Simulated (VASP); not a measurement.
A convergence study with VASP on Ca (space group Fm-3m): a few settings are varied, all else stays as given below, so the limit is that of these other settings.

```xyz
1
Lattice="0.0000 2.7984 2.7984 2.7984 0.0000 2.7984 2.7984 2.7984 0.0000" Properties=species:S:1:pos:R:3 pbc="T T T"
Ca     0.0000     0.0000     0.0000
```

Computed with PBEsol GGA, VASP's PBE PAW potentials (set 64) (plane waves; VASP 6.6.1). The last row used: 300 eV cut-off, 10×10×10 Γ-centred mesh, Gaussian smearing of 0.10 eV, potentials Ca_sv.

```
setting      E (eV/atom)  pressure (GPa)  irreducible k-points
-----------  -----------  --------------  --------------------
NBANDS = 5       -2.1103           -1.64                    47
NBANDS = 6       -2.1296           -1.36                    47
NBANDS = 7       -2.1296           -1.37                    47
NBANDS = 8       -2.1296           -1.36                    47
NBANDS = 9       -2.1296           -1.36                    47
NBANDS = 11      -2.1296           -1.37                    47
NBANDS = 15      -2.1296           -1.37                    47
NBANDS = 21      -2.1296           -1.36                    47
NBANDS = 37      -2.1296           -1.38                    47
```

VASP warned of too few bands at NBANDS = 5; NBANDS = 6.

Left out are rungs that failed or repeat a setting and relaxations that didn't move; long series are thinned to 24 rows.

The structure is a typed Ca crystal (space group no. 225). The cell was not relaxed at this level.
